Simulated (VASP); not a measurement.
A convergence study with VASP on InSb (zinc blende): one setting is varied, all else stays as given below, so the limit is that of these other settings.

```xyz
2
Lattice="0.0000 3.2400 3.2400 3.2400 0.0000 3.2400 3.2400 3.2400 0.0000" Properties=species:S:1:pos:R:3 pbc="T T T"
In     0.0000     0.0000     0.0000
Sb     1.6200     1.6200     1.6200
```

Calculation: PBEsol GGA, VASP's PBE PAW potentials (set 64) (plane waves; VASP 6.6.1). The tightest run used: 550 eV cut-off, 12×12×12 Monkhorst-Pack mesh, Gaussian smearing of 0.050 eV, potentials In_d Sb.

Task: The settings run are 1×1×1 mesh; 2×2×2 mesh; 3×3×3 mesh; 4×4×4 mesh; 5×5×5 mesh; 6×6×6 mesh; 7×7×7 mesh; 8×8×8 mesh; 9×9×9 mesh; 10×10×10 mesh; 11×11×11 mesh; 12×12×12 mesh. From which on does the stress (every component) stay within 0.2 GPa of the tightest run?

Result: From 4×4×4 mesh on: it is off by 0.02 there and by no more than 0.2 in any finer run, while 3×3×3 mesh is off by 1.68.
```csv
setting,E (eV/atom),pressure (GPa),irreducible k-points,difference judged (GPa)
1×1×1 mesh,3.4660,57.67,1,56.84
2×2×2 mesh,-3.7760,1.02,2,0.20
3×3×3 mesh,-3.6018,2.51,4,1.68
4×4×4 mesh,-3.8466,0.81,10,0.02
5×5×5 mesh,-3.8196,1.02,10,0.20
6×6×6 mesh,-3.8487,0.81,28,0.01
7×7×7 mesh,-3.8433,0.86,20,0.04
8×8×8 mesh,-3.8489,0.82,60,0.00
9×9×9 mesh,-3.8475,0.83,35,0.01
10×10×10 mesh,-3.8489,0.82,110,0.00
11×11×11 mesh,-3.8485,0.83,56,0.00
12×12×12 mesh,-3.8489,0.82,182,0.00
```

The compound is InSb in the zinc blende structure. The cell was not relaxed at this level.
